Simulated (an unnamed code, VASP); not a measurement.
# Si2Pb: VASP beside the unnamed code

Aim: how closely do two programs agree when they are given the same cell, functional and k mesh? The cell is generated by rule, not measured, and may not be a known phase. The cell is taken from a series of runs on this material, whose earlier steps may have relaxed, scaled, displaced or heated it; both programs get it as it stands.

Main program and level: unnamed code; plane waves, with VASP 6.6.1 beside it; PBEsol.

The structure was built from a prototype and need not be the compound's stable phase.

## 1. Starting point

It takes space group R-3m (No. 166, trigonal). The conventional cell has a = 3.734 Å, b = 3.734 Å, c = 16.818 Å, α = 90.00°, β = 90.00°, γ = 120.00°. Nearest to Pb lie 8 Si at 3.17 to 3.28 Å. Nearest to Si lie 3 Si at 2.36 Å and 4 Pb at 3.17 to 3.28 Å. Farther neighbours are not listed.

## 2. The unnamed code: zone-centre phonons, PBEsol

The unnamed code runs on its default PAW (the set named soft_2) files.

Second derivatives magnify differences that forces hide, and they need a tight electronic threshold.

input.yaml

```yaml
crystal:
  lattice:
    - [1.8667691445, 1.0777776761, 5.6061059359]
    - [-1.8667691445, 1.0777776761, 5.6061059359]
    - [0.0, -2.1555613282, 5.606104787]
  atoms:
    - { symbol: Pb, position: [0.0, 0.0, 0.0] }
    - { symbol: Si, position: [0.8047604665, 0.8047604665, 0.8047604665] }
    - { symbol: Si, position: [0.1952395335, 0.1952395335, 0.1952395335] }
kpoints:
  mp_grid: { grid: [15, 15, 15] }
hamiltonian:
  xc: pbesol
scf:
  occupations: { method: methfessel_paxton, width: 0.2 }
output:
  eigenvalues: true
phonons:
  method: dfpt
```

Launch:

```console
> dft run input.yaml --threads 8 --pin off --max-ram 14336MiB --backend cpu --events-out ev --progress --plain --runs-dir out
```

Numbers of over 12 decimals in the logs are rounded to 6 here.

The log of the run:

```text
Engine: dft, aarch64-unknown-linux-gnu
Pseudopotentials: kind: paw
Pseudopotential: Pb, paw, valence charge 14, recommended cutoff 420 eV (normal), Pb.paw
Pseudopotential: Si, paw, valence charge 4, recommended cutoff 420 eV (normal), Si.paw
Functional definition: PBEsol
  exchange = pbesol_x
  correlation = pbesol_c
Crystal: 3 atoms, lattice volume = 67.676 Å³
Basis set: ecut = 420 eV, 1309 PW (Γ), exchange–correlation on 90×90×90 points (8 copies of the dense FFT grid, shifted against one another)
Bands: 15, of which v1, the nominal top of the filled ones, is band 11 counted from 1 (10 counted from 0)
Symmetry: 12 space group operations
k-points: 904 of 3375 (irreducible under 2 space group operations, time reversal used)
Non-local potential: Pb, projectors of the file, l = 0: 2, l = 1: 2, l = 2: 2, l = 3: 2
Non-local potential: Si, projectors of the file, l = 0: 2, l = 1: 2, l = 2: 2
PAW form: soft (Blöchl's): semilocal exchange-correlation on the pseudo side does not see the compensation charge
PAW frozen core: Pb, regenerated for the run's functional, and the local potential with it (the file was generated under x = pbe(κ = 0.804, μ = 0.219515), c = pbe(β = 0.066725))
PAW frozen core: Si, regenerated for the run's functional, and the local potential with it (the file was generated under x = pbe(κ = 0.804, μ = 0.219515), c = pbe(β = 0.066725))
PAW one-centre angular grid: Pb, 590 points (default); XC on 64 Gauss nodes
PAW one-centre angular grid: Si, 110 points (default); XC on 64 Gauss nodes
Initial density: superposition of atomic densities (neutral atoms: chi_scale 0, normalization atom), corrected by the library's trained network
Initial wavefunctions: pseudopotential atomic-orbital guess
Functional: x = pbesol(κ = 0.804, μ = 0.123457), c = pbesol(β = 0.046)
SCF iter   1: F=—  HF=-12997.256491 eV  |F-HF|=—  |Δ(HF+E_count)|=         —  Δρ=2.61e-3  dr2=8.07e-3  ethr=1.77e-3  ⟨swp⟩=6.0  Hψ=78947  notcnv=0
preconditioner: auto → Kerker (q_TF=auto, 2.262 Å⁻¹)  [metal: Δε(μ)=0.011 eV  Ē_g=13.154 eV  σ=0.200 eV  W_gap=0.05  n_scr=16 (ndim 8)  ℏωp=21.2 eV  f_vac=0.000  D(μ)=0.92/eV (n_scr^D=2)]
SCF iter   2: F=—  HF=-12997.254450 eV  |F-HF|=—  |Δ(HF+E_count)|=   2.04e-3  S|Δr|=    0.00e0  Δρ=1.64e-3  dr2=3.12e-3  ethr=3.67e-5  ⟨swp⟩=1.0  Hψ=20813  notcnv=0
SCF iter   3: F=—  HF=-12997.253774 eV  |F-HF|=—  |Δ(HF+E_count)|=   6.76e-4  S|Δr|=    0.00e0  Δρ=4.09e-4  dr2=8.74e-5  ethr=1.42e-5  ⟨swp⟩=3.0  Hψ=23806  notcnv=0
SCF iter   4: F=—  HF=-12997.253749 eV  |F-HF|=—  |Δ(HF+E_count)|=   2.43e-5  S|Δr|=    0.00e0  Δρ=1.98e-4  dr2=2.63e-5  ethr=3.97e-7  ⟨swp⟩=2.0  Hψ=22047  notcnv=0
SCF iter   5: F=—  HF=-12997.253742 eV  |F-HF|=—  |Δ(HF+E_count)|=   7.15e-6  S|Δr|=    0.00e0  Δρ=3.00e-5  dr2=1.24e-6  ethr=1.19e-7  ⟨swp⟩=2.0  Hψ=22987  notcnv=0
SCF iter   6: F=—  HF=-12997.253749 eV  |F-HF|=—  |Δ(HF+E_count)|=   6.82e-6  S|Δr|=    0.00e0  Δρ=7.31e-6  dr2=1.01e-7  ethr=5.64e-9  ⟨swp⟩=2.4  Hψ=20741  notcnv=0
SCF iter   7: F=—  HF=-12997.253749 eV  |F-HF|=—  |Δ(HF+E_count)|=   1.71e-8  S|Δr|=    0.00e0  Δρ=3.52e-6  dr2=8.78e-9  ethr=4.59e-10  ⟨swp⟩=2.8  Hψ=22643  notcnv=0
SCF iter   8: F=—  HF=-12997.253749 eV  |F-HF|=—  |Δ(HF+E_count)|=   1.41e-9  S|Δr|=    0.00e0  Δρ=4.06e-7  dr2=1.63e-10  ethr=3.99e-11  ⟨swp⟩=2.0  Hψ=23039  notcnv=0
SCF iter   9: F=-12997.253749 eV  HF=-12997.253749 eV  |F-HF|=1.27e-11  |Δ(HF+E_count)|=  3.82e-11  S|Δr|=    0.00e0  Δρ=9.67e-8  dr2=8.03e-12  ethr=1.00e-12  ⟨swp⟩=5.5  Hψ=78088  notcnv=0
SCF 1 converged in 9 iterations: F = -12997.253749 eV  dr2 = 8.03e-12
  greatest PAW one-centre occupation: 0.979 electrons in one spin orbital (limit 2), on the Pb atom at site 0 (counted from 0), in its partial waves of l = 2
DFPT response loops at Γ: preconditioner auto → Kerker (q_TF=auto, 2.262 Å⁻¹) (partly filled bands, converged f_vac=0.000); β = 1.00, the filter's whole step (`scf.mixing.beta` (0.50) is not read by the response loops under this deck's `scf.mixing.preconditioner`; to damp them name `kerker` or `kerker_dos`, under which they read `scf.mixing.beta`, and type it under 1.00, their step now; both keys bind the ground state too); Broyden in place of MSR1
SCF converged after 9 iterations
Stability not checked: this state was not tested for a lower state beside it, because cold or Methfessel-Paxton smearing, or corrected tetrahedra, fill the levels in a way that the test cannot read (fill_not_monotonic; see scf.lower_state_search)
Free energy (F): -12997.253749 eV
Harris-Foulkes:  -12997.253749 eV  (|F-HF|=1.27e-11)
Internal energy: -12997.253359 eV  (E = F + TS)
E sigma→0 (E₀):  -12997.253651 eV
Entropy (-TS):   -0.000391 eV (-0.130 meV/atom)
Fermi energy:    8.865923 eV
--- Per-component energies (eV) ---
  E_band       = -37.932003
  E_kinetic    = 368.469027
  E_local      = -1277.466772  (includes V_loc(G=0)·N_el)
  E_nonlocal   = 403.992098
  E_hartree    = 516.342898
  E_xc         = -328.601467
  E_vxc        = -226.598893  (∫ρ·V_xc dr)
  E_paw        = -11252.588852  (= ΣΔE_a)
  E_vpaw       = -339.013263  (= ΣTr[D̂ρ^β])
  E_aug_tail   = 0.000058  (compensation charges beyond the density's cutoff)
  E_ewald      = -1427.525586
  E_core_change = 0.125238  (= ΣΔE_core)
  E_smearing   = -0.000391  (= −TS)
  E_closure    = -0.000000  (closes the sum)
  Σ components = -12997.253749   (vs F -12997.253749, Δ=0.00e0)
--- Band table (eV; the first three rows and the last of 904) ---
  k-point 0: bands = [... 7 lower, 2.8818, 8.3976, 8.3976, 10.8489, 11.9869, 11.9869, 12.1798, 12.7717]
  k-point 1: bands = [... 7 lower, 2.9655, 7.8091, 8.2689, 11.2332, 11.3052, 12.0071, 12.1945, 12.6131]
  k-point 2: bands = [... 7 lower, 3.2079, 6.6866, 7.9635, 10.1216, 11.1563, 12.0914, 12.7307, 12.8890]
  k-point 903: bands = [... 7 lower, 7.0144, 7.9417, 8.0798, 8.1034, 11.5532, 11.9700, 12.1472, 13.4360]
--- Phonons (Γ-DFPT): 4 representative perturbations + reference, on 904 of 3375 k-points (Σ response iterations 12) ---
  k mesh reduced under 2 symmetry operations, with k and −k counted as one. Each operation leaves every solved perturbation unchanged. A smaller set is not used because it would not reduce the number of displacements times k-points to solve
  ASR residual: 6.314e-5 → 0.000e0 eV/Å²; symmetrization residual: 1.639e-4 eV/Å²
  ASR residual per site (eV/Å²): 6.31e-5 2.24e-5 2.24e-5
  Γ frequencies (cm⁻¹): 0.00 0.00 0.00 48.56 48.56 118.10 323.30 450.70 450.70
  non-analytic LO–TO correction: not included (Born effective charges unavailable; polar crystals: no LO–TO splitting at Γ)
```

The job ended after 2.6 min (8 threads of Arm Neoverse N1, shared host; peak memory 3.1 GiB).

Reading the cycles: dr2 is the Hartree energy of the density residual (eV), the measure of convergence; HF is the Harris–Foulkes estimate of the energy, which meets the free energy F at convergence.

(Continued in part 2 of 2.)

[Lines on the potential files, build, host, timing and source positions are cut from VASP's logs without a mark.]

[Logs are printed without paths, hosts, clocks, repeated set-up lines and the standing remarks that a program may print on its own settings, such as how far it seeks lower states.]

[Hosts, paths, dates, database ids (printed as entryN), source tags and the programs' standing remarks are cut or masked in the printed files.]

[VASP runs that did not converge can be left out without a line of their own.]
